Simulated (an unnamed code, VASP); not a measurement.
## W2N in two plane-wave programs

Aim: how closely do two programs agree when they are given the same cell, functional and k mesh? The cell is taken from a series of runs on this material, whose earlier steps may have relaxed, scaled, displaced or heated it; both programs get it as it stands.

Method: plane waves, with VASP 6.6.1 beside it; PBE, in the unnamed code.

### Step 1. The starting structure

The cell holds 3 atoms: 1 N and 2 W. Its edges and angles: a = 2.807 Å, b = 2.787 Å, c = 29.624 Å, α = 90.0°, β = 90.0°, γ = 120.2°. Vacuum lies along c.

Coordinates:

```xyz
3
Lattice="2.8075 0.0000 0.0000 -1.4037 2.4073 0.0000 0.0000 0.0000 29.6237" Properties=species:S:1:pos:R:3
N     0.0000    0.0000   10.0000
W     0.0000    1.6093   11.4449
W     1.4037    0.7980    8.5551
```

### Step 2. VASP: zone-centre phonons, PBE

Second derivatives magnify differences that forces hide, and they need a tight electronic threshold.

Lines of VASP's logs that name or quote its potential files are left out.

INCAR

```
SYSTEM = W2N
PREC = Accurate
ENCUT = 600
EDIFF = 1E-08
NELM = 120
ISMEAR = 1
SIGMA = 0.2
LREAL = .FALSE.
ALGO = Normal
GGA = PE
NBANDS = 14
LASPH = .TRUE.
LORBIT = 11
LWAVE = .FALSE.
LCHARG = .FALSE.
ISIF = 2
IBRION = 8
GGA_COMPAT = .FALSE.
NELMDL = -8
KPAR = 2
```

POSCAR

```
W2N
1.0
    2.8074703605      0.0000000000      0.0000000000
   -1.4037351803      2.4072679729      0.0000000000
    0.0000000000      0.0000000000     29.6237063742
N W
1 2
Direct
    0.0000000000      0.0000000000      0.3375674831
    0.3342599345      0.6685198690      0.3863411911
    0.6657400655      0.3314801310      0.2887937751
```

KPOINTS

```
Automatic mesh
0
Gamma
18 18 1
0 0 0
```

Potentials, in the order of the species: N and W (PBE family, release 64).

Run with:

```console
> mpirun -np 2 vasp_std
```

Numbers of over 12 decimals in the logs are rounded to 6 here.

What it wrote:

```text
[banner, memory and clock lines left out]
running    2 mpi-ranks, on    1 nodes
 distrk:  each k-point on    1 cores,    2 groups
 distr:  one band on    1 cores,    1 groups

 POSCAR found type information on POSCAR N W
 POSCAR found :  2 types and       3 ions
 LDA part: xc-table for (Slater+PW92), standard interpolation
 POSCAR, INCAR and KPOINTS ok, starting setup
 FFT: planning ... GRIDC
 FFT: planning ... GRID_SOFT
 FFT: planning ... GRID
 WAVECAR not read
 entering main loop
       N       E                     dE             d eps       ncg     rms          rms(c)
DAV:   1     0.125011836093E+03    0.12501E+03   -0.59008E+03  2548   0.953E+02
DAV:   2    -0.177474411017E+02   -0.14276E+03   -0.13489E+03  4518   0.197E+02
DAV:   3    -0.345361186953E+02   -0.16789E+02   -0.16415E+02  3574   0.816E+01
DAV:   4    -0.351140364896E+02   -0.57792E+00   -0.56998E+00  3584   0.173E+01
DAV:   5    -0.351314294500E+02   -0.17393E-01   -0.17374E-01  3692   0.249E+00
DAV:   6    -0.351320960035E+02   -0.66655E-03   -0.66642E-03  3894   0.410E-01
DAV:   7    -0.351321034206E+02   -0.74170E-05   -0.74164E-05  3710   0.394E-02
DAV:   8    -0.351321036389E+02   -0.21837E-06   -0.21810E-06  3770   0.513E-03    0.324E+01
DAV:   9    -0.319728598707E+02    0.31592E+01   -0.14779E+01  3744   0.277E+01    0.128E+01
DAV:  10    -0.316039246069E+02    0.36894E+00   -0.24871E+00  3498   0.129E+01    0.734E+00
DAV:  11    -0.315006228897E+02    0.10330E+00   -0.51020E-01  3646   0.589E+00    0.105E+00
DAV:  12    -0.314917637195E+02    0.88592E-02   -0.43531E-02  3266   0.162E+00    0.620E-01
DAV:  13    -0.314910630673E+02    0.70065E-03   -0.39512E-03  3506   0.458E-01    0.789E-02
DAV:  14    -0.314909273755E+02    0.13569E-03   -0.28248E-04  3418   0.142E-01    0.374E-02
[...]
DAV:  22    -0.314910139291E+02   -0.56125E-05   -0.24528E-07  2914   0.138E-03    0.255E-04
DAV:  23    -0.314910168845E+02   -0.29554E-05   -0.70231E-08  2564   0.598E-04    0.122E-04
DAV:  24    -0.314910183339E+02   -0.14494E-05   -0.42826E-08  2530   0.460E-04    0.940E-05
DAV:  25    -0.314910187549E+02   -0.42093E-06   -0.64648E-09  2264   0.243E-04    0.598E-05
DAV:  26    -0.314910188976E+02   -0.14267E-06   -0.20765E-09  1954   0.136E-04    0.648E-05
DAV:  27    -0.314910189229E+02   -0.25332E-07   -0.31266E-10  1580   0.786E-05    0.147E-05
DAV:  28    -0.314910189428E+02   -0.19927E-07   -0.24748E-10  1646   0.510E-05    0.898E-06
DAV:  29    -0.314910189487E+02   -0.59101E-08   -0.40138E-11  1436   0.274E-05
   1 F= -.31491019E+02 E0= -.31491456E+02  d E =0.131063E-02
 Linear response reoptimize wavefunctions to high precision
DAV:   1    -0.314910189505E+02   -0.18085E-08    0.43114E-12  1952   0.167E-05
DAV:   2    -0.314910189506E+02   -0.31832E-10    0.22916E-11  1412   0.613E-06
 Linear response DOF=           6
 Linear response progress:
  Degree of freedom:   1/  6
       N       E                     dE             d eps       ncg     rms          rms(c)
RMM:   1    -0.224377808459E+00   -0.22438E+00    0.19779E-01  5751   0.317E+00
RMM:   2    -0.225123473860E+00   -0.74567E-03   -0.98380E-03  4125   0.689E-01    0.250E-01
RMM:   3    -0.226264431905E+00   -0.11410E-02   -0.12938E-03  4249   0.206E-01    0.136E-01
RMM:   4    -0.227902635161E+00   -0.16382E-02   -0.56115E-04  3915   0.154E-01    0.267E-02
RMM:   5    -0.227849067567E+00    0.53568E-04   -0.39732E-05  4604   0.410E-02    0.432E-03
RMM:   6    -0.227795550024E+00    0.53518E-04   -0.26457E-06  4545   0.870E-03    0.950E-04
RMM:   7    -0.227784992940E+00    0.10557E-04   -0.17554E-07  4698   0.183E-03    0.383E-04
RMM:   8    -0.227784559637E+00    0.43330E-06   -0.12350E-07  4800   0.492E-04    0.972E-05
RMM:   9    -0.227784879772E+00   -0.32013E-06    0.18073E-08  4853   0.153E-04    0.253E-05
RMM:  10    -0.227784655470E+00    0.22430E-06   -0.14510E-08  4841   0.612E-05    0.813E-06
RMM:  11    -0.227784760835E+00   -0.10536E-06   -0.57422E-08  4676   0.315E-05    0.175E-06
RMM:  12    -0.227784752849E+00    0.79867E-08   -0.20829E-09  5051   0.173E-05    0.736E-07
 first order change of Fermi-energy   0.40047E-04
 force on displaced ion       1 direction 1 :  -4.769   0.000   0.000
 Linear response progress:
  Degree of freedom:   2/  6
       N       E                     dE             d eps       ncg     rms          rms(c)
RMM:   1    -0.224736351921E+00   -0.22474E+00    0.19042E-01  5761   0.316E+00
RMM:   2    -0.225061482756E+00   -0.32513E-03   -0.10034E-02  4124   0.680E-01    0.249E-01
RMM:   3    -0.226222914463E+00   -0.11614E-02   -0.13081E-03  4237   0.205E-01    0.136E-01
RMM:   4    -0.227871772615E+00   -0.16489E-02   -0.54600E-04  3917   0.152E-01    0.280E-02
RMM:   5    -0.227913880833E+00   -0.42108E-04   -0.75937E-05  4441   0.500E-02    0.389E-02
RMM:   6    -0.227817260237E+00    0.96621E-04   -0.27135E-05  4309   0.273E-02    0.366E-03
RMM:   7    -0.227767686238E+00    0.49574E-04   -0.27157E-06  4420   0.787E-03    0.872E-04
RMM:   8    -0.227765525257E+00    0.21610E-05   -0.23014E-07  4768   0.185E-03    0.408E-04
RMM:   9    -0.227762258949E+00    0.32663E-05    0.20728E-07  4632   0.602E-04    0.114E-04
RMM:  10    -0.227762526883E+00   -0.26793E-06   -0.15286E-07  4997   0.176E-04    0.398E-05
RMM:  11    -0.227762359724E+00    0.16716E-06   -0.63725E-08  4743   0.736E-05    0.112E-05
[...]
RMM:  13    -0.227762404191E+00    0.68582E-08    0.70061E-09  4921   0.169E-05    0.129E-06
 first order change of Fermi-energy  -0.35177E-02
 force on displaced ion       1 direction 2 :   0.000  -4.768  -0.075
 Linear response progress:
  Degree of freedom:   3/  6
       N       E                     dE             d eps       ncg     rms          rms(c)
RMM:   1    -0.271755662037E+00   -0.27176E+00    0.30350E-01  5551   0.336E+00
RMM:   2    -0.273616837460E+00   -0.18612E-02   -0.91946E-03  4213   0.725E-01    0.644E-01
RMM:   3    -0.274329290086E+00   -0.71245E-03   -0.18162E-03  4253   0.252E-01    0.397E-01
RMM:   4    -0.279145763908E+00   -0.48165E-02   -0.23363E-03  4531   0.233E-01    0.247E-01
RMM:   5    -0.276103329420E+00    0.30424E-02   -0.13289E-03  4484   0.173E-01    0.365E-02
RMM:   6    -0.275816724332E+00    0.28661E-03   -0.95646E-05  4071   0.571E-02    0.731E-03
RMM:   7    -0.275762483783E+00    0.54241E-04   -0.11626E-05  4698   0.143E-02    0.312E-03
RMM:   8    -0.275749096758E+00    0.13387E-04   -0.81037E-07  4639   0.329E-03    0.903E-04
RMM:   9    -0.275745208926E+00    0.38878E-05   -0.10642E-07  4655   0.114E-03    0.264E-04
RMM:  10    -0.275747059600E+00   -0.18507E-05   -0.53210E-07  4356   0.661E-04    0.149E-04
RMM:  11    -0.275746608662E+00    0.45094E-06   -0.14346E-07  4480   0.556E-04    0.113E-04
RMM:  12    -0.275746718068E+00   -0.10941E-06   -0.44769E-08  4683   0.303E-04    0.510E-05
RMM:  13    -0.275746591224E+00    0.12684E-06   -0.85086E-08  4698   0.191E-04    0.250E-05
RMM:  14    -0.275746540817E+00    0.50407E-07   -0.42685E-08  4723   0.131E-04    0.166E-05
RMM:  15    -0.275746538145E+00    0.26724E-08   -0.83722E-08  4718   0.137E-04    0.151E-05
 first order change of Fermi-energy   0.22076E-02
 force on displaced ion       1 direction 3 :   0.000  -0.075 -17.524
 Linear response progress:
  Degree of freedom:   4/  6
       N       E                     dE             d eps       ncg     rms          rms(c)
RMM:   1    -0.109712028129E+00   -0.10971E+00   -0.98260E-02  7699   0.202E+00
RMM:   2    -0.106996424037E+00    0.27156E-02   -0.41701E-03  7068   0.422E-01    0.196E-01
RMM:   3    -0.105928992729E+00    0.10674E-02   -0.61172E-04  7527   0.133E-01    0.116E-01
RMM:   4    -0.105316383618E+00    0.61261E-03   -0.63048E-04  7424   0.152E-01    0.188E-02
RMM:   5    -0.105331703316E+00   -0.15320E-04   -0.34186E-05  8424   0.216E-02    0.564E-03
RMM:   6    -0.105332313932E+00   -0.61062E-06   -0.33641E-06  8236   0.765E-03    0.460E-03
RMM:   7    -0.105331898442E+00    0.41549E-06   -0.56529E-07  7936   0.348E-03    0.880E-04
RMM:   8    -0.105330858011E+00    0.10404E-05   -0.19748E-07  8687   0.125E-03    0.189E-04
RMM:   9    -0.105330519393E+00    0.33862E-06   -0.98252E-08  8863   0.310E-04    0.854E-05
RMM:  10    -0.105330369413E+00    0.14998E-06    0.20685E-08  8644   0.126E-04    0.228E-05
RMM:  11    -0.105330362806E+00    0.66073E-08   -0.56948E-09  9233   0.487E-05    0.605E-06
 first order change of Fermi-energy  -0.65652E-03
 force on displaced ion       2 direction 1 :  -3.818   0.017   0.001
 Linear response progress:
  Degree of freedom:   5/  6
       N       E                     dE             d eps       ncg     rms          rms(c)
RMM:   1    -0.109912898524E+00   -0.10991E+00   -0.99096E-02  4260   0.202E+00
RMM:   2    -0.107132321975E+00    0.27806E-02   -0.41663E-03  3907   0.423E-01    0.197E-01
RMM:   3    -0.106037112549E+00    0.10952E-02   -0.61507E-04  4165   0.134E-01    0.116E-01
RMM:   4    -0.105416836461E+00    0.62028E-03   -0.65213E-04  4108   0.154E-01    0.199E-02
RMM:   5    -0.105459986409E+00   -0.43150E-04   -0.53647E-05  4626   0.299E-02    0.282E-02
RMM:   6    -0.105428621842E+00    0.31365E-04   -0.16454E-05  4353   0.191E-02    0.222E-03
RMM:   7    -0.105429239037E+00   -0.61719E-06   -0.14607E-06  4671   0.448E-03    0.901E-04
RMM:   8    -0.105428539863E+00    0.69917E-06   -0.10476E-07  4786   0.113E-03    0.495E-04
RMM:   9    -0.105427819826E+00    0.72004E-06   -0.74258E-09  4633   0.554E-04    0.106E-04
RMM:  10    -0.105427711591E+00    0.10824E-06    0.12121E-07  5013   0.156E-04    0.469E-05
RMM:  11    -0.105427641235E+00    0.70356E-07   -0.51297E-08  4736   0.789E-05    0.923E-06
RMM:  12    -0.105427652625E+00   -0.11390E-07   -0.13644E-08  5053   0.296E-05    0.374E-06
RMM:  13    -0.105427659459E+00   -0.68341E-08   -0.15275E-08  4545   0.184E-05    0.177E-06
 first order change of Fermi-energy  -0.10266E-01
 force on displaced ion       2 direction 2 :   0.000  -3.980  -0.121
 Linear response progress:
  Degree of freedom:   6/  6
       N       E                     dE             d eps       ncg     rms          rms(c)
RMM:   1    -0.161224015366E+00   -0.16122E+00   -0.91508E-02  4455   0.198E+00
RMM:   2    -0.158068795921E+00    0.31552E-02   -0.51194E-03  3944   0.480E-01    0.511E-01
RMM:   3    -0.158034426567E+00    0.34369E-04   -0.58680E-04  4430   0.134E-01    0.301E-01
RMM:   4    -0.161645714243E+00   -0.36113E-02   -0.27290E-03  5157   0.235E-01    0.294E-01
RMM:   5    -0.158067844138E+00    0.35779E-02   -0.16370E-03  4974   0.178E-01    0.292E-02
RMM:   6    -0.158063656351E+00    0.41878E-05   -0.41345E-05  4509   0.374E-02    0.862E-03
RMM:   7    -0.158038850734E+00    0.24806E-04   -0.47990E-06  4627   0.135E-02    0.248E-03
RMM:   8    -0.158034059961E+00    0.47908E-05   -0.12998E-06  4678   0.372E-03    0.698E-04
RMM:   9    -0.158032732372E+00    0.13276E-05   -0.97256E-07  4753   0.111E-03    0.292E-04
RMM:  10    -0.158031345977E+00    0.13864E-05   -0.19802E-07  4587   0.475E-04    0.835E-05
RMM:  11    -0.158031330335E+00    0.15642E-07   -0.31483E-08  4824   0.199E-04    0.610E-05
RMM:  12    -0.158031436626E+00   -0.10629E-06   -0.11553E-07  4472   0.172E-04    0.270E-05
RMM:  13    -0.158031750699E+00   -0.31407E-06    0.40896E-08  4659   0.155E-04    0.195E-05
RMM:  14    -0.158031768311E+00   -0.17612E-07   -0.51846E-08  4767   0.548E-05    0.806E-06
RMM:  15    -0.158031802955E+00   -0.34644E-07   -0.11106E-08  4654   0.560E-05    0.641E-06
RMM:  16    -0.158031833869E+00   -0.30914E-07   -0.44922E-08  4707   0.420E-05    0.284E-06
RMM:  17    -0.158031848033E+00   -0.14165E-07    0.62663E-09  4577   0.283E-05    0.158E-06
RMM:  18    -0.158031853229E+00   -0.51957E-08   -0.14880E-08  4236   0.215E-05    0.725E-07
 first order change of Fermi-energy  -0.45641E+00
 force on displaced ion       2 direction 3 :   0.000  -0.101 -11.450
 Linear response finished
```

Parts of OUTCAR (step 2):

```text
ion  position               nearest neighbor table
   1  0.000  0.000  0.338-   2 2.16   3 2.16   2 2.17   3 2.17   2 2.17   3 2.17
   2  0.334  0.669  0.386-   1 2.16   1 2.17   1 2.17   3 3.30   3 3.31   3 3.31
   3  0.666  0.331  0.289-   1 2.16   1 2.17   1 2.17   2 3.30   2 3.31   2 3.31

  LATTYP: Found a base centered orthorhombic cell.
 ALAT       =     2.8074703605
 B/A-ratio  =     1.7149017897
 C/A-ratio  =    10.5517432316

 Subroutine GETGRP returns: Found  4 space group operations
 (whereof  2 operations were pure point group operations)

The static configuration has the point symmetry C_1h.
 The point group associated with its full space group is C_2h.

 Found     91 irreducible k-points:

   k-points           NKPTS =     91   k-points in BZ     NKDIM =     91   number of bands    NBANDS=     14

   dimension x,y,z NGX =    24 NGY =   24 NGZ =  240
   dimension x,y,z NGXF=    48 NGYF=   48 NGZF=  480

   ENCUT  =  600.0 eV  44.10 Ry    6.64 a.u.   5.61  5.57 59.17*2*pi/ulx,y,z

   NELECT =      17.0000    total number of electrons

 k-points in reciprocal lattice and weights: Automatic mesh
   0.00000000  0.00000000  0.00000000       0.003
   0.05555556  0.00000000  0.00000000       0.012
   0.11111111  0.00000000  0.00000000       0.012
   0.16666667 -0.00000000  0.00000000       0.012
   0.22222222 -0.00000000  0.00000000       0.012
   0.27777778 -0.00000000  0.00000000       0.012
   0.33333333  0.00000000  0.00000000       0.012
   0.38888889  0.00000000  0.00000000       0.012
   0.44444444 -0.00000000  0.00000000       0.012
[...]
0.11111111  0.44444444  0.00000000       0.006
   0.00000000  0.50000000  0.00000000       0.003

 average (electrostatic) potential at core
       1 -73.3592       2 -49.0171       3 -49.0171

  Total       -1.5132061     -0.9548976     -0.0849051      0.0000000      0.0027921     -0.0000000
  in kB      -12.1095960     -7.6416719     -0.6794624      0.0000000      0.0223444     -0.0000000
  external PRESSURE =      -6.8102434 kB  Pullay stress =       0.0000000 kB

  energy-cutoff  :      600.00
  volume of cell :      200.21
      direct lattice vectors                 reciprocal lattice vectors
     2.807470360  0.000000000  0.000000000     0.356192540  0.207704338  0.000000000
    -1.403735180  2.407267973  0.000000000     0.000000000  0.415408675  0.000000000
     0.000000000  0.000000000 29.623706374     0.000000000  0.000000000  0.033756748

 POSITION                                       TOTAL-FORCE (eV/Angst)
 -----------------------------------------------------------------------------------
      0.00000      0.00000     10.00000         0.000000      0.000000      0.000000
     -0.00000      1.60931     11.44486        -0.000000      0.000992     -0.017313
      1.40374      0.79796      8.55514         0.000000     -0.000992      0.017313
 -----------------------------------------------------------------------------------
    total drift:                               -0.000000      0.000000     -0.000005

 Eigenvectors and eigenvalues of the dynamical matrix
 ----------------------------------------------------

   1 f  =   17.819610 THz   111.963909 2PiTHz  594.398195 cm-1    73.695950 meV
             X         Y         Z           dx          dy          dz
      0.000000  0.000000 10.000000    -0.000000    0.005725    0.981505
     -0.000000  1.609306 11.444858     0.000000   -0.000867   -0.135304
      1.403735  0.797962  8.555142     0.000000   -0.000867   -0.135304

   2 f  =    9.295512 THz    58.405425 2PiTHz  310.064907 cm-1    38.443132 meV
             X         Y         Z           dx          dy          dz
      0.000000  0.000000 10.000000    -0.981509    0.000000   -0.000000
     -0.000000  1.609306 11.444858     0.135353   -0.000000    0.000000
      1.403735  0.797962  8.555142     0.135353   -0.000000    0.000000

   3 f  =    9.293484 THz    58.392683 2PiTHz  309.997264 cm-1    38.434745 meV
             X         Y         Z           dx          dy          dz
      0.000000  0.000000 10.000000    -0.000000   -0.981603    0.005665
     -0.000000  1.609306 11.444858     0.000000    0.134946   -0.001083
      1.403735  0.797962  8.555142     0.000000    0.134946   -0.001083

   4 f  =    4.338160 THz    27.257462 2PiTHz  144.705438 cm-1    17.941180 meV
             X         Y         Z           dx          dy          dz
      0.000000  0.000000 10.000000     0.000000    0.000000   -0.000000
     -0.000000  1.609306 11.444858    -0.000000    0.015229    0.706943
      1.403735  0.797962  8.555142     0.000000   -0.015229   -0.706943

   5 f  =    2.725801 THz    17.126713 2PiTHz   90.922937 cm-1    11.273002 meV
             X         Y         Z           dx          dy          dz
      0.000000  0.000000 10.000000    -0.000000   -0.000000    0.000000
     -0.000000  1.609306 11.444858     0.000000   -0.706943    0.015229
      1.403735  0.797962  8.555142    -0.000000    0.706943   -0.015229

   6 f  =    2.642647 THz    16.604242 2PiTHz   88.149222 cm-1    10.929106 meV
             X         Y         Z           dx          dy          dz
      0.000000  0.000000 10.000000    -0.000000   -0.000000   -0.000000
     -0.000000  1.609306 11.444858     0.707107    0.000000   -0.000000
      1.403735  0.797962  8.555142    -0.707107   -0.000000    0.000000

   7 f/i=    0.000986 THz     0.006197 2PiTHz    0.032898 cm-1     0.004079 meV
             X         Y         Z           dx          dy          dz
      0.000000  0.000000 10.000000     0.191418   -0.000000    0.000000
     -0.000000  1.609306 11.444858     0.694031   -0.000000    0.000000
      1.403735  0.797962  8.555142     0.694031   -0.000000    0.000000

   8 f/i=    0.003627 THz     0.022788 2PiTHz    0.120977 cm-1     0.014999 meV
             X         Y         Z           dx          dy          dz
      0.000000  0.000000 10.000000    -0.000000   -0.098991    0.163757
     -0.000000  1.609306 11.444858    -0.000000   -0.358702    0.594159
      1.403735  0.797962  8.555142    -0.000000   -0.358702    0.594159

   9 f/i=    0.007491 THz     0.047068 2PiTHz    0.249877 cm-1     0.030981 meV
             X         Y         Z           dx          dy          dz
      0.000000  0.000000 10.000000     0.000000    0.163166    0.098995
     -0.000000  1.609306 11.444858     0.000000    0.594240    0.358702
      1.403735  0.797962  8.555142     0.000000    0.594240    0.358702

 ELASTIC MODULI CONTR FROM IONIC RELAXATION (kBar)
 Direction    XX          YY          ZZ          XY          YZ          ZX
 --------------------------------------------------------------------------------
 XX        -305.5708   -280.1422   -371.5905      0.0000     26.8668     -0.0000
 YY        -280.1422   -306.5686   -374.5150      0.0000    -31.6992      0.0000
 ZZ        -371.5905   -374.5150   -474.9067      0.0000     -5.6609      0.0000
 XY           0.0000      0.0000      0.0000     -1.1477      0.0000     12.0519
 YZ          26.8668    -31.6992     -5.6609      0.0000    -66.1575      0.0000
 ZX          -0.0000      0.0000      0.0000     12.0519      0.0000   -126.5576
 --------------------------------------------------------------------------------
```

This run has no spin polarisation, so a moment on W, if there is one, isn't seen. Its electron count is odd, so without a moment it is a metal by construction.

(Part 1 of 2 ends here.)

[Lines on the potential files, build, host, timing and source positions are cut from VASP's logs without a mark.]

[Logs are printed without paths, hosts, clocks, repeated set-up lines and the standing remarks that a program may print on its own settings, such as how far it seeks lower states.]

[Hosts, paths, dates, database ids (printed as entryN), source tags and the programs' standing remarks are cut or masked in the printed files.]

[VASP runs that did not converge can be left out without a line of their own.]
